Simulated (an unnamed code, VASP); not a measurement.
# Cross-check of W27O (S5(210) boundary in bcc W with O (interstitial)) between VASP and the unnamed code, part 2 of 3

Aim: how closely do two programs agree when they are given the same cell, functional and k mesh? Of the first pair: The structure shown is the start of the unnamed-code relaxation below; VASP solves that cell, so the two are compared at the walk's first step.

VASP 6.6.1 and the unnamed code.

So far: The starting structure; the unnamed code: relaxation, PBE.

**3. VASP: single point, PBE, start cell, pair 1**

Level of this step: PBE, no spin polarisation; plane waves and PAW (W, O) (VASP).

The same cell, functional, mesh and smearing now go to VASP, with its own data sets.

Lines of VASP's logs that name or quote its potential files are left out.

The input, INCAR:

```
SYSTEM = W27O
PREC = Accurate
ENCUT = 520
EDIFF = 1E-06
NELM = 120
ISMEAR = -1
SIGMA = 0.1
LREAL = .FALSE.
ALGO = Normal
GGA = PE
NBANDS = 104
LASPH = .TRUE.
LORBIT = 11
LWAVE = .FALSE.
LCHARG = .FALSE.
ISIF = 2
GGA_COMPAT = .FALSE.
KPAR = 4
```

The input, POSCAR:

```
W27O
1.0
    7.0767079352      0.0000000000      0.0000000000
    0.0000000000      3.1648000000      0.0000000000
    0.0000000000      0.0000000000     30.1071114245
W O
27 1
Direct
    0.3999999754      1.0000000000      0.1660737202
    0.7000000629      0.5000000000      0.1895788314
    0.0000000092      1.0000000000      0.2130839425
    0.2999999462      0.5000000000      0.2365890204
    0.6000000338      1.0000000000      0.2600941316
    0.8999999800      0.5000000000      0.2835992427
    0.2000000584      1.0000000000      0.3071043538
    0.5000000046      0.5000000000      0.3306094650
    0.7999999508      1.0000000000      0.3541145429
    0.1000000292      0.5000000000      0.3776196540
    0.3999999754      1.0000000000      0.4011247652
    0.7000000629      0.5000000000      0.4246298763
    0.0000000000      1.0000000000      0.4481349874
    0.3999999754      1.0000000000      0.4951451765
    0.1000000292      0.5000000000      0.5186502876
    0.7999999508      1.0000000000      0.5421553988
    0.5000000046      0.5000000000      0.5656604767
    0.2000000584      1.0000000000      0.5891655878
    0.8999999800      0.5000000000      0.6126706990
    0.6000000338      1.0000000000      0.6361758101
    0.2999999462      0.5000000000      0.6596809212
    0.0000000092      1.0000000000      0.6831859991
    0.7000000629      0.5000000000      0.7066911103
    0.3999999754      1.0000000000      0.7301962214
    0.1000000292      0.5000000000      0.7537013326
    0.7999999508      1.0000000000      0.7772064437
    0.5000000046      0.5000000000      0.8007115216
    0.2500000023      0.5000000000      0.4481349874
```

The input, KPOINTS:

```
Automatic mesh
0
Gamma
4 7 1
0 0 0
```

PAW data sets: W and O (PBE family, release 64).

The run is started by

```sh
$ mpirun -np 4 vasp_std
```

Numbers of over 12 decimals in the logs are rounded to 6 here.

The log of the run:

```text
[banner, memory and clock lines left out]
running    4 mpi-ranks, on    1 nodes
 distrk:  each k-point on    1 cores,    4 groups
 distr:  one band on    1 cores,    1 groups

 POSCAR found type information on POSCAR W O
 POSCAR found :  2 types and      28 ions
|                                                                             |
|               ----> ADVICE to this user running VASP <----                  |
|                                                                             |
|     You have a (more or less) 'large supercell' and for larger cells it     |
|     might be more efficient to use real-space projection operators.         |
|     Therefore, try LREAL= Auto in the INCAR file.                           |
|     Mind: For very accurate calculation, you might also keep the            |
|     reciprocal projection scheme (i.e. LREAL=.FALSE.).                      |
|                                                                             |

 LDA part: xc-table for (Slater+PW92), standard interpolation
 POSCAR, INCAR and KPOINTS ok, starting setup
 FFT: planning ... GRIDC
 FFT: planning ... GRID_SOFT
 FFT: planning ... GRID
 WAVECAR not read
 entering main loop
       N       E                     dE             d eps       ncg     rms          rms(c)
DAV:   1     0.804225983498E+03    0.80423E+03   -0.70544E+04  2504   0.139E+03
DAV:   2    -0.231992692066E+03   -0.10362E+04   -0.97813E+03  2992   0.333E+02
DAV:   3    -0.355889000995E+03   -0.12390E+03   -0.11879E+03  3824   0.907E+01
DAV:   4    -0.364292621520E+03   -0.84036E+01   -0.80849E+01  3744   0.209E+01
DAV:   5    -0.364813680779E+03   -0.52106E+00   -0.50287E+00  3992   0.453E+00    0.979E+01
DAV:   6    -0.390793450606E+03   -0.25980E+02   -0.23805E+02  4624   0.381E+01    0.559E+01
DAV:   7    -0.119102564100E+04   -0.80023E+03   -0.97187E+03  4784   0.225E+02    0.103E+02
DAV:   8    -0.567291260119E+03    0.62373E+03   -0.26252E+03  4048   0.129E+02    0.566E+01
DAV:   9    -0.722580433229E+03   -0.15529E+03   -0.43035E+03  4936   0.149E+02    0.768E+01
DAV:  10    -0.315534359589E+03    0.40705E+03   -0.21792E+03  4312   0.993E+01    0.303E+01
DAV:  11    -0.345888954719E+03   -0.30355E+02   -0.62020E+02  4072   0.581E+01    0.180E+01
DAV:  12    -0.346077691235E+03   -0.18874E+00   -0.79870E+01  4072   0.215E+01    0.136E+01
DAV:  13    -0.345294277810E+03    0.78341E+00   -0.95049E+00  3808   0.721E+00    0.111E+01
DAV:  14    -0.344881172331E+03    0.41311E+00   -0.16185E+00  3568   0.321E+00    0.104E+01
[...]
DAV:  32    -0.342212340335E+03   -0.11433E-03   -0.29096E-05  3632   0.136E-02    0.795E-03
DAV:  33    -0.342212408475E+03   -0.68140E-04   -0.11700E-05  2880   0.849E-03    0.776E-03
DAV:  34    -0.342212427543E+03   -0.19069E-04   -0.55094E-06  2624   0.524E-03    0.883E-03
DAV:  35    -0.342212435441E+03   -0.78975E-05   -0.20921E-06  1984   0.371E-03    0.510E-03
DAV:  36    -0.342212446461E+03   -0.11020E-04   -0.23721E-06  2008   0.305E-03    0.564E-03
DAV:  37    -0.342212447779E+03   -0.13184E-05   -0.59566E-07  1752   0.233E-03    0.366E-03
DAV:  38    -0.342212449151E+03   -0.13721E-05   -0.47368E-07  1736   0.162E-03    0.380E-03
DAV:  39    -0.342212449505E+03   -0.35422E-06   -0.21394E-07  1568   0.116E-03
   1 F= -.34221245E+03 E0= -.34188316E+03  d E =-.658585E+00
```

From OUTCAR (step 3):

```text
ion  position               nearest neighbor table
   1  0.400  0.000  0.166-   4 2.74   4 2.74   2 2.74   2 2.74   3 3.16   5 3.16
   2  0.700  0.500  0.190-   5 2.74   5 2.74   3 2.74   3 2.74   1 2.74   1 2.74   6 3.16   4 3.16

  LATTYP: Found a simple orthorhombic cell.
 ALAT       =     3.1648000000
 B/A-ratio  =     2.2360679775
 C/A-ratio  =     9.5131166028

 Subroutine GETGRP returns: Found  2 space group operations
 (whereof  2 operations were pure point group operations)

The static configuration has the point symmetry C_1h.

 Found     12 irreducible k-points:

   k-points           NKPTS =     12   k-points in BZ     NKDIM =     12   number of bands    NBANDS=    104

   dimension x,y,z NGX =    54 NGY =   24 NGZ =  224
   dimension x,y,z NGXF=   108 NGYF=   48 NGZF=  448

   ENCUT  =  520.0 eV  38.22 Ry    6.18 a.u.  13.16  5.88 55.98*2*pi/ulx,y,z

   NELECT =     168.0000    total number of electrons

 k-points in reciprocal lattice and weights: Automatic mesh
   0.00000000  0.00000000  0.00000000       0.036
   0.25000000  0.00000000  0.00000000       0.071
   0.50000000  0.00000000  0.00000000       0.036
   0.00000000  0.14285714  0.00000000       0.071
   0.25000000  0.14285714  0.00000000       0.143
   0.50000000  0.14285714  0.00000000       0.071
   0.00000000  0.28571429  0.00000000       0.071
   0.25000000  0.28571429  0.00000000       0.143
   0.50000000  0.28571429  0.00000000       0.071
   0.00000000  0.42857143  0.00000000       0.071
   0.25000000  0.42857143  0.00000000       0.143
   0.50000000  0.42857143  0.00000000       0.071

 average (electrostatic) potential at core
       1 -42.1685       2 -42.1643       3 -42.0836       4 -42.1180       5 -42.2212
       6 -42.1382       7 -42.1796       8 -42.1036       9 -42.1904      10 -42.2933
      11 -42.4318      12 -42.2987      13 -42.3687      14 -42.3776      15 -42.1412
      16 -42.1220      17 -42.0180      18 -42.1639      19 -42.0742      20 -42.1217
      21 -42.0989      22 -42.1150      23 -42.1829      24 -42.1271      25 -42.0524
      26 -42.1832      27 -42.1623      28 -74.8766

 E-fermi :   3.5600

 k-point     1 :       0.0000    0.0000    0.0000
  band No.  band energies     occupation
    ...
     85       3.3097      1.84874
     86       3.4634      1.44877
     87       3.5449      1.07549
     88       3.5945      0.82916
     89       3.6110      0.75037
     90       3.7063      0.37607
     91       3.7824      0.19516
     92       3.8362      0.11883
     93       3.9234      0.05144
     94       3.9738      0.03140
    ...

 k-point     2 :       0.2500    0.0000    0.0000
  band No.  band energies     occupation
    ...
     83       3.3344      1.81027
     84       3.5084      1.25240
     85       3.5445      1.07720
     86       3.6004      0.80086
     87       3.6303      0.66221
     88       3.6834      0.45106
     89       3.7343      0.29776
     90       3.7452      0.27114
     91       3.8863      0.07370
     92       3.9197      0.05335
    ...

 k-point     3 :       0.5000    0.0000    0.0000
  band No.  band energies     occupation
    ...
     81       3.4616      1.45585
     82       3.4646      1.44374
     83       3.5397      1.10123
     84       3.5974      0.81531
     85       3.6592      0.54089
     86       3.6776      0.47166
     87       3.7939      0.17589
     88       3.8525      0.10183
     89       4.0000      0.02426
     90       4.0112      0.02171
    ...

  Total      -18.8695993    -24.2131221    -14.7301330      0.0000000      0.0000000      1.1457901
  in kB      -44.8359762    -57.5326981    -35.0002074      0.0000000      0.0000000      2.7225071
  external PRESSURE =     -45.7896272 kB  Pullay stress =       0.0000000 kB

  energy-cutoff  :      520.00
  volume of cell :      674.29
      direct lattice vectors                 reciprocal lattice vectors
     7.076707935  0.000000000  0.000000000     0.141308644  0.000000000  0.000000000
     0.000000000  3.164800000  0.000000000     0.000000000  0.315975733  0.000000000
     0.000000000  0.000000000 30.107111425     0.000000000  0.000000000  0.033214744

 POSITION                                       TOTAL-FORCE (eV/Angst)
 -----------------------------------------------------------------------------------
      2.83068      0.00000      5.00000         0.781950      0.000000      2.020924
      4.95370      1.58240      5.70767        -0.964602      0.000000      0.371971
      0.00000      0.00000      6.41534        -0.150336      0.000000     -0.215050
      2.12301      1.58240      7.12301         0.086181      0.000000     -1.351509
      4.24603      0.00000      7.83068         0.194222      0.000000     -0.670529
      6.36904      1.58240      8.53835         0.123845      0.000000     -0.412050
      1.41534      0.00000      9.24602         0.041404      0.000000      0.188874
      3.53835      1.58240      9.95370        -0.222582      0.000000      0.369115
      5.66137      0.00000     10.66137        -0.077043      0.000000      0.354789
      0.70767      1.58240     11.36904        -0.376909      0.000000     -0.922278
      2.83068      0.00000     12.07671         0.961477      0.000000     -0.411497
      4.95370      1.58240     12.78438        -0.245573      0.000000      1.577844
      0.00000      0.00000     13.49205        -0.757736      0.000000     -0.247522
      2.83068      0.00000     14.90739         1.559714      0.000000     -0.000095
      0.70767      1.58240     15.61506        -0.389475      0.000000      0.805935
      5.66137      0.00000     16.32273        -0.344838      0.000000     -0.750033
      3.53835      1.58240     17.03040         0.297194      0.000000     -0.462324
      1.41534      0.00000     17.73807        -0.042824      0.000000     -0.113378
      6.36904      1.58240     18.44575        -0.083721      0.000000     -0.374426
      4.24603      0.00000     19.15342        -0.144072      0.000000     -0.045575
      2.12301      1.58240     19.86109         0.138736      0.000000     -0.040837
      0.00000      0.00000     20.56876         0.096664      0.000000      0.428922
      4.95370      1.58240     21.27643         0.194286      0.000000      0.616791
      2.83068      0.00000     21.98410         0.023226      0.000000      1.240921
      0.70767      1.58240     22.69177        -0.200981      0.000000      0.223660
      5.66137      0.00000     23.39944        -0.916194      0.000000     -0.340731
      3.53835      1.58240     24.10711         0.813578      0.000000     -1.961811
      1.76918      1.58240     13.49205        -0.395593      0.000000      0.119899
 -----------------------------------------------------------------------------------
    total drift:                                0.000304     -0.000000      0.000095

  FREE ENERGIE OF THE ION-ELECTRON SYSTEM (eV)
  ---------------------------------------------------
  free  energy   TOTEN  =      -342.2124495053 eV

  energy  without entropy=     -341.5538643924  energy(sigma->0) =     -341.88315695

 total charge
# of ion       s       p       d       tot
------------------------------------------
    1        0.655   0.349   3.988   4.991
    2        0.663   0.555   3.999   5.217
    3        0.661   0.564   4.031   5.256
    4        0.688   0.689   4.142   5.518
    5        0.674   0.707   4.156   5.537
    6        0.673   0.706   4.172   5.552
    7        0.679   0.711   4.163   5.552
    8        0.672   0.711   4.183   5.566
    9        0.676   0.710   4.164   5.549
   10        0.670   0.680   4.213   5.563
   11        0.661   0.622   4.142   5.425
   12        0.641   0.589   4.008   5.237
   13        0.658   0.584   4.134   5.377
   14        0.615   0.525   4.042   5.182
   15        0.676   0.662   4.210   5.549
   16        0.643   0.588   4.041   5.273
   17        0.687   0.701   4.150   5.538
   18        0.680   0.711   4.155   5.546
   19        0.673   0.717   4.167   5.557
   20        0.677   0.717   4.161   5.554
   21        0.676   0.712   4.172   5.561
   22        0.676   0.709   4.165   5.551
   23        0.675   0.705   4.164   5.544
   24        0.689   0.686   4.142   5.516
   25        0.661   0.560   4.039   5.261
   26        0.663   0.553   3.998   5.215
   27        0.655   0.348   3.988   4.991
   28        1.611   3.319   0.000   4.930
--------------------------------------------------
tot         19.629  20.391 111.089 151.109

[... 3 further parts left out ...]
```

This run has no spin polarisation, so a moment on W, if there is one, isn't seen. The data set W keeps the semicore shell frozen, which is cheaper and a little less accurate.

**4. Side by side**

Known differences besides the potentials themselves: the data sets hold 384 valence electrons in the unnamed code (on its PAW soft_1 files) and 168 in VASP; the cutoff is 420 eV in the unnamed code and 520 eV in VASP. Total energies have different zeros and are not compared.

Forces on 8 of the 28 atoms, those with the largest forces and the largest differences (eV/Å; atoms numbered as in POSCAR):

```csv
atom,"unnamed code x, y, z","VASP x, y, z"
W1,"0.687, 0.000, 1.803","0.782, 0.000, 2.021"
W2,"-0.899, 0.000, 0.197","-0.965, 0.000, 0.372"
W4,"0.084, 0.000, -1.343","0.086, 0.000, -1.352"
W11,"0.914, 0.000, -0.342","0.961, 0.000, -0.411"
W12,"-0.309, 0.000, 1.732","-0.246, 0.000, 1.578"
W14,"1.653, 0.000, -0.128","1.560, 0.000, 0.000"
W24,"0.020, 0.000, 1.230","0.023, 0.000, 1.241"
W27,"0.718, 0.000, -1.743","0.814, 0.000, -1.962"
```

The forces differ by 62 meV/Å r.m.s., which is 11.2 % of the r.m.s. force of 0.559 eV/Å (both taken over all components).

**5. The unnamed code: relaxation, PBE**

This run makes the geometry at which the two programs are then compared.

The structure compared here is the end of the unnamed-code relaxation.

This is the run of step 2 again, met here at its other cell.

[end of part 2 of 3]

[Lines on the potential files, build, host, timing and source positions are cut from VASP's logs without a mark.]

[Logs are printed without paths, hosts, clocks, repeated set-up lines and the standing remarks that a program may print on its own settings, such as how far it seeks lower states.]

[Hosts, paths, dates, database ids (printed as entryN), source tags and the programs' standing remarks are cut or masked in the printed files.]

[VASP runs that did not converge can be left out without a line of their own.]
